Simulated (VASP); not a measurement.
# CsCaIF2 (P4/mmm) in VASP: single point with PBEsol

Aim: the single point of CsCaIF2 with PBEsol.

Everything below comes from runs of VASP 6.6.1. Logs are shortened: lines on timing, memory, paths and dates and some standing lists are left out, and cuts for length are marked.

**1. The cell of the first run**

The structure is tetragonal, space group P4/mmm (No. 123). Conventional cell: a = 4.788 Å, b = 4.788 Å, c = 6.171 Å, α = 90.00°, β = 90.00°, γ = 90.00°. Within 4.6 Å of Cs (site symmetry 4/mmm) lie 4 I at 3.39 Å and 8 F at 3.91 Å and 8 Ca at 4.58 Å. Within 3.2 Å of Ca (site symmetry 4/mmm) lie 4 F at 2.39 Å and 2 I at 3.09 Å. F (site symmetry mmm) has 2 Ca at 2.39 Å within 3.2 Å. Within 4.1 Å of I (site symmetry 4/mmm) lie 2 Ca at 3.09 Å and 4 Cs at 3.39 Å and 8 F at 3.91 Å.

**2. Single point, PBEsol**

File INCAR:

```
PREC     = Accurate       # precision mode
ENCUT    = 520            # plane-wave cutoff, eV
EDIFF    = 1E-7           # SCF threshold, eV
ISMEAR   = 0              # smearing method
SIGMA    = 0.01           # smearing width, eV
LREAL    = F              # projectors in reciprocal space
LASPH    = T              # aspherical terms in the spheres
NELM     = 100            # most SCF steps
ALGO     = Normal         # electronic algorithm
ISIF     = 2              # what is computed and relaxed
LWAVE    = F              # write WAVECAR
LCHARG   = T              # write CHGCAR
GGA      = PS             # functional
LELF     = T              # ELF
LVHAR    = T            
NBANDS   = 28             # bands
```

File KPOINTS:

```
Automatic mesh
0
Gamma
  6 4 6
```

File POSCAR:

```
CsCaIF2
1.0
    4.7880402210      0.0000000000      0.0000000000
    0.0000000000      6.1705584560      0.0000000000
    0.0000000000      0.0000000000      4.7880402210
Cs Ca F I
1 1 2 1
Direct
    0.0000000000      0.0000000000      0.0000000000
    0.5000000000      0.5000000000      0.5000000000
    0.5000000000      0.5000000000      0.0000000000
    0.0000000000      0.5000000000      0.5000000000
    0.5000000000      0.0000000000      0.5000000000
```

Potentials or basis: VASP PAW PBE potentials, release 64 (Cs_sv, Ca_sv, F, I).

Command:

```
cat potpaw_PBE.64/Cs_sv/POTCAR potpaw_PBE.64/Ca_sv/POTCAR potpaw_PBE.64/F/POTCAR potpaw_PBE.64/I/POTCAR > POTCAR
mpirun -np 1 vasp_std > vasp.out
```

OUTCAR:

```text
PREC = Accurate
   ENCUT = 520
   EDIFF = 1E-7
   ISMEAR = 0
   LREAL = F
   LASPH = T
   NELM = 100
   ISIF = 2
   GGA = PS

 ion  position               nearest neighbor table
   1  0.000  0.000  0.000-
   2  0.500  0.500  0.500-   3 2.39   4 2.39   3 2.39   4 2.39   5 3.09   5 3.09
   3  0.500  0.500  0.000-   2 2.39   2 2.39
   4  0.000  0.500  0.500-   2 2.39   2 2.39
   5  0.500  0.000  0.500-   2 3.09   2 3.09

  LATTYP: Found a simple tetragonal cell.
 ALAT       =     4.7880402210
 C/A-ratio  =     1.2887440730

  Lattice vectors:

 A1 = (  -4.7880402210,   0.0000000000,   0.0000000000)
 A2 = (   0.0000000000,   0.0000000000,   4.7880402210)
 A3 = (   0.0000000000,   6.1705584560,   0.0000000000)

Analysis of symmetry for initial positions (statically):
=====================================================================
 Subroutine PRICEL returns:
 Original cell was already a primitive cell.

 Routine SETGRP: Setting up the symmetry group for a
 simple tetragonal supercell.

 Subroutine GETGRP returns: Found 16 space group operations
 (whereof 16 operations were pure point group operations)
 out of a pool of 16 trial point group operations.

The static configuration has the point symmetry D_4h.

Analysis of symmetry for dynamics (positions and initial velocities):
=====================================================================
 Subroutine PRICEL returns:
 Original cell was already a primitive cell.

 Routine SETGRP: Setting up the symmetry group for a
 simple tetragonal supercell.

 Subroutine GETGRP returns: Found 16 space group operations
 (whereof 16 operations were pure point group operations)
 out of a pool of 16 trial point group operations.

The dynamic configuration has the point symmetry D_4h.

 Subroutine INISYM returns: Found 16 space group operations
 (whereof 16 operations are pure point group operations),
 and found     1 'primitive' translations

----------------------------------------------------------------------------------------

                                     Primitive cell

  volume of cell :     141.4621

  direct lattice vectors                    reciprocal lattice vectors
     4.788040221  0.000000000  0.000000000     0.208853718  0.000000000  0.000000000
     0.000000000  6.170558456  0.000000000     0.000000000  0.162059886  0.000000000
     0.000000000  0.000000000  4.788040221     0.000000000  0.000000000  0.208853718

  length of vectors
     4.788040221  6.170558456  4.788040221     0.208853718  0.162059886  0.208853718

  position of ions in fractional coordinates (direct lattice)
     0.000000000  0.000000000  0.000000000
     0.500000000  0.500000000  0.500000000
     0.500000000  0.500000000  0.000000000
     0.000000000  0.500000000  0.500000000
     0.500000000  0.000000000  0.500000000

  ion indices of the primitive-cell ions
   primitive index   ion index
                 1           1
                 2           2
                 3           3
                 4           4
                 5           5

----------------------------------------------------------------------------------------

 KPOINTS: Automatic mesh

Automatic generation of k-mesh.
 Grid dimensions read from file:
 generate k-points for:    6    4    6

 Generating k-lattice:

  Cartesian coordinates                     Fractional coordinates (reciprocal lattice)
     0.034808953  0.000000000  0.000000000     0.166666667  0.000000000  0.000000000
     0.000000000  0.040514972  0.000000000     0.000000000  0.250000000  0.000000000
     0.000000000  0.000000000  0.034808953     0.000000000  0.000000000  0.166666667

  Length of vectors
     0.034808953  0.040514972  0.034808953

  Shift w.r.t. Gamma in fractional coordinates (k-lattice)
     0.000000000  0.000000000  0.000000000

 Subroutine IBZKPT returns following result:
 ===========================================

 Found     30 irreducible k-points:

 Following reciprocal coordinates:
            Coordinates               Weight
  0.000000  0.000000  0.000000      1.000000
  0.166667  0.000000  0.000000      4.000000
  0.333333  0.000000  0.000000      4.000000
  0.500000  0.000000  0.000000      2.000000
  0.000000  0.250000  0.000000      2.000000
  0.166667  0.250000  0.000000      8.000000
[... 16 lines left out ...]
  0.500000  0.000000  0.333333      4.000000
  0.333333  0.250000  0.333333      8.000000
 [... further k-points ...]
   k-points           NKPTS =     30   k-points in BZ     NKDIM =     30   number of bands    NBANDS=     28
   number of dos      NEDOS =    301   number of ions     NIONS =      5
   total plane-waves  NPLWV =  62208
   dimension x,y,z NGX =    36 NGY =   48 NGZ =   36
   dimension x,y,z NGXF=    72 NGYF=   96 NGZF=   72
   ions per type =               1   1   2   1
   NGX,Y,Z   is equivalent  to a cutoff of  12.50, 12.93, 12.50 a.u.
   NGXF,Y,Z  is equivalent  to a cutoff of  25.00, 25.86, 25.00 a.u.
 SYSTEM =  unknown system
   PREC   = accura    normal or accurate (medium, high low for compatibility)
   ISTART =      0    job   : 0-new  1-cont  2-samecut
   ICHARG =      2    charge: 1-file 2-atom 10-const
   ISPIN  =      1    spin polarized calculation?
   LNONCOLLINEAR =      F non collinear calculations
   LSORBIT =      F    spin-orbit coupling
   LASPH  =      T    aspherical Exc in radial PAW
   ENCUT  =  520.0 eV  38.22 Ry    6.18 a.u.   8.90 11.47  8.90*2*pi/ulx,y,z
   NELM   =    100;   NELMIN=  2; NELMDL= -5     # of ELM steps
   EDIFF  = 0.1E-06   stopping-criterion for ELM
   LREAL  =      F    real-space projection
   EDIFFG = 0.1E-05   stopping-criterion for IOM
   NSW    =      0    number of steps for IOM
   IBRION =     -1    ionic relax: 0-MD 1-quasi-New 2-CG
   NFREE  =      0    steps in history (QN), initial steepest desc. (CG)
   ISIF   =      2    stress and relaxation
   ISYM   =      2    0-nonsym 1-usesym 2-fastsym
   POTIM  = 0.5000    time-step for ionic-motion
   TEBEG  =    0.0;   TEEND  =   0.0 temperature during run
   PSTRESS=    0.0 pullay stress
   NELECT =      40.0000    total number of electrons
   NUPDOWN=      -1.0000    fix difference up-down
   EMIN   =  10.00;   EMAX   =-10.00  energy-range for DOS
   EFERMI =   0.00;   METHOD = LEGACY
   ISMEAR =     0;   SIGMA  =   0.01  broadening in eV -4-tet -1-fermi 0-gaus
   EFERMI_NEDOS =   21; number of points for ismear=-14 and -15
   IALGO  =     38    algorithm
   IMIX   =      4    mixing-type and parameters
     AMIX     =   0.40;   BMIX     =  1.00
     AMIX_MAG =   1.60;   BMIX_MAG =  1.00
  volume/ion in A,a.u.               =      28.29       190.93
  Fermi-wavevector in a.u.,A,eV,Ry     =   1.074521  2.030550 15.709217  1.154595
  Thomas-Fermi vector in A             =   2.210351
   LORBIT       =      0    0 simple, 1 ext, 2 COOP (PROOUT), +10 PAW based schemes
   GGA     = PS    functional components
   LHFCALC =     F    Hartree Fock is set to
   AEXX    =    0.0000 exact exchange contribution
   IVDW    =     0    specifies the selected vdW correction
   LEPSILON=     F    determine dielectric tensor
   LRPA    =     F    only Hartree local field effects (RPA)
 non-spin polarized calculation
 Gauss-broadening in eV      SIGMA  =   0.01
  energy-cutoff  :      520.00
  volume of cell :      141.46
 maximum number of plane-waves:      3856
 NGX is ok and might be reduce to    36
   NGX = 17   NGY = 23   NGZ = 17

 number of electron      39.9999984 magnetization

 Free energy of the ion-electron system (eV)
  ---------------------------------------------------
  ext. energy  EPLUGINS =         0.00000000
  ---------------------------------------------------
  free energy    TOTEN  =       -21.85749645 eV

  energy without entropy =      -21.85749645  energy(sigma->0) =      -21.85749645

 E-fermi :   0.0324     XC(G=0):  -8.2721

 val. band max:       -0.0377363974   @ k =   0.5000   0.5000   0.5000
 cond. band min:       4.2449774141   @ k =   0.0000   0.0000   0.0000
 fundamental gap:      4.2827138115
 Fermi energy:         0.0324142504

 k-point     1 :       0.0000    0.0000    0.0000
  band No.  band energies     occupation
      1     -38.2904      2.00000
      2     -19.8896      2.00000
      3     -19.8199      2.00000
      4     -19.5430      2.00000
      5     -19.5178      2.00000
      6     -19.3110      2.00000
[... 20 lines left out ...]
     27       6.9943      0.00000
     28       7.2512      0.00000

 k-point     2 :       0.1667    0.0000    0.0000
  band No.  band energies     occupation
      1     -38.2901      2.00000
      2     -20.0726      2.00000
      3     -19.8511      2.00000
      4     -19.5426      2.00000
      5     -19.5138      2.00000
      6     -19.3107      2.00000
[... 20 lines left out ...]
     27       7.3280      0.00000
     28       7.6314      0.00000

 k-point     3 :       0.3333    0.0000    0.0000
  band No.  band energies     occupation
      1     -38.2894      2.00000
      2     -20.3210      2.00000
      3     -19.8510      2.00000
      4     -19.5419      2.00000
      5     -19.5022      2.00000
      6     -19.3101      2.00000
[... 20 lines left out ...]
     27       7.7492      0.00000
     28       7.9102      0.00000

 k-point     4 :       0.5000    0.0000    0.0000
  band No.  band energies     occupation
      1     -38.2891      2.00000
      2     -20.4147      2.00000
      3     -19.8500      2.00000
      4     -19.5415      2.00000
      5     -19.4961      2.00000
      6     -19.3098      2.00000
[... 578 lines left out ...]
     27       7.5404      0.00000
     28       7.8600      0.00000

 k-point    23 :       0.5000    0.0000    0.3333
  band No.  band energies     occupation
      1     -38.2882      2.00000
      2     -20.4123      2.00000
      3     -20.3174      2.00000
      4     -19.5405      2.00000
      5     -19.4822      2.00000
      6     -18.7530      2.00000
[... 20 lines left out ...]
     27       7.9792      0.00000
     28       8.0572      0.00000

 k-point    24 :       0.3333    0.2500    0.3333
  band No.  band energies     occupation
      1     -38.2885      2.00000
      2     -20.3231      2.00000
      3     -20.3130      2.00000
      4     -19.5447      2.00000
      5     -19.4868      2.00000
      6     -18.7564      2.00000
[... 20 lines left out ...]
     27       7.5312      0.00000
     28       7.5970      0.00000

 [... further k-points ...]

------------------------ aborting loop because EDIFF is reached ----------------------------------------

  FORCE on cell =-STRESS in cart. coord.  units (eV):
  Direction    XX          YY          ZZ          XY          YZ          ZX
  --------------------------------------------------------------------------------------
  -------------------------------------------------------------------------------------
  Total        0.0848451     -0.0092459      0.0848451      0.0000000      0.0000000      0.0000000
  in kB        0.9609427     -0.1047173      0.9609427      0.0000000      0.0000000      0.0000000
  external PRESSURE =       0.6057227 kB  Pullay stress =       0.0000000 kB

 VOLUME and BASIS-vectors are now :
 -----------------------------------------------------------------------------
  energy-cutoff  :      520.00
  volume of cell :      141.46
      direct lattice vectors                 reciprocal lattice vectors
     4.788040221  0.000000000  0.000000000     0.208853718  0.000000000  0.000000000
     0.000000000  6.170558456  0.000000000     0.000000000  0.162059886  0.000000000
     0.000000000  0.000000000  4.788040221     0.000000000  0.000000000  0.208853718

 POSITION                                       TOTAL-FORCE (eV/Angst)
 -----------------------------------------------------------------------------------
      0.00000      0.00000      0.00000         0.000000      0.000000      0.000000
      2.39402      3.08528      2.39402         0.000000      0.000000      0.000000
      2.39402      3.08528      0.00000         0.000000      0.000000      0.000000
      0.00000      3.08528      2.39402         0.000000      0.000000      0.000000
      2.39402      0.00000      2.39402         0.000000      0.000000      0.000000
 -----------------------------------------------------------------------------------
    total drift:                                0.000000      0.000000      0.000000

  FREE ENERGIE OF THE ION-ELECTRON SYSTEM (eV)
  ---------------------------------------------------
  free  energy   TOTEN  =       -21.8574964459 eV

  energy  without entropy=      -21.8574964459  energy(sigma->0) =      -21.85749645
```

It took 74 s on 1 thread of AMD EPYC 9R45 (Zen 5), shared host; peak memory 0.29 GiB.

What came out:

| Property | Result |
| --- | --- |
| Free energy | -21.8575 eV |
| Pressure | 0.1 GPa |
| Band gap on the k mesh | 4.28 eV (least direct gap 4.39 eV) |

Stress tensor (GPa, compression positive):
```
 0.10  0.00  0.00
 0.00 -0.01  0.00
 0.00  0.00  0.10
```

Caveat: the PAW data sets were made with another functional, which shifts forces and pressure a little; spin-orbit coupling is left out, which moves the levels of the heavy elements. A k mesh can miss the band edges.
